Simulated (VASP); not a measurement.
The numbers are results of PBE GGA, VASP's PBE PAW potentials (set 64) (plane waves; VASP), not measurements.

VASP input:

**KPOINTS**
```
Automatic mesh
0
Gamma
6 6 1
0 0 0
```

### INCAR
```
SYSTEM = Pd16O
PREC = Normal
ENCUT = 400
EDIFF = 1E-6
NELM = 100
ALGO = Normal
LREAL = .FALSE.
LASPH = .TRUE.
ISMEAR = 1
SIGMA = 0.1
GGA = PE
LMAXMIX = 4
LWAVE = .FALSE.
LCHARG = .FALSE.
NELMIN = 4
LDIPOL = .TRUE.
IDIPOL = 3
DIPOL = 0.5 0.5 0.5
LVHAR = .TRUE.
LORBIT = 11
```

**POSCAR**
```
Pd16O
1
    5.5764177446     0.0000000000     0.0000000000
    2.7882083655     4.8293196726     0.0000000000
    0.0000000000     0.0000000000    21.0208759327
Pd O
16 1
Direct
  0.0000000000   0.0000000000   0.3393574355
  0.4999718005   0.0000563990   0.3390044088
  0.0000563990   0.4999718005   0.3390044088
  0.4999718005   0.4999718005   0.3390044088
  0.1665274974   0.1665274974   0.4474716322
  0.6669460052   0.1665274974   0.4474716322
  0.1665274974   0.6669460052   0.4474716322
  0.6666670000   0.6666670000   0.4472330611
  0.8333945649   0.3332098702   0.5549502462
  0.3333330000   0.3333330000   0.5541548085
  0.8333945649   0.8333945649   0.5549502462
  0.3332098702   0.8333945649   0.5549502462
  0.0000000000   0.0000000000   0.6609981791
  0.5002122007   0.9995755985   0.6629067026
  0.9995755985   0.5002122007   0.6629067026
  0.5002122007   0.5002122007   0.6629067026
  0.0000000000   0.0000000000   0.7465615463
```

POTCAR, in this order: Pd O (PBE.64 set). Program: vasp_std. Read from the step before: WAVECAR.

Q: What does the run give for the energy per atom (σ→0), band gap (on the k-mesh)?

A: 
* **energy per atom (σ→0)**: -4.916 eV/atom
* **band gap (on the k-mesh)**: none (metal, semimetal or under 0.01 eV)

OSZICAR:
```
...
DAV:  12    -0.835751293021E+02    0.10954E-03   -0.43589E-04  1542   0.807E-02    0.643E-02
DAV:  13    -0.835751379954E+02   -0.86933E-05   -0.19319E-04  1550   0.529E-02    0.447E-02
DAV:  14    -0.835751464474E+02   -0.84520E-05   -0.17592E-04  1485   0.417E-02    0.557E-02
DAV:  15    -0.835751383278E+02    0.81196E-05   -0.45228E-06   850   0.846E-03    0.416E-02
DAV:  16    -0.835751324751E+02    0.58527E-05   -0.16969E-05   864   0.144E-02    0.126E-02
DAV:  17    -0.835751338345E+02   -0.13593E-05   -0.18084E-06   829   0.606E-03    0.606E-03
DAV:  18    -0.835751342835E+02   -0.44902E-06   -0.69695E-07   853   0.289E-03
   1 F= -.83575134E+02 E0= -.83569727E+02  d E =-.162228E-01
```

The cell is a thin slab with vacuum, built from Pd (fcc): (111) face, O adsorbed on top of a Pd atom. Symmetry holds it there; O prefers the threefold hollow sites of this face. The run is not spin-polarised.
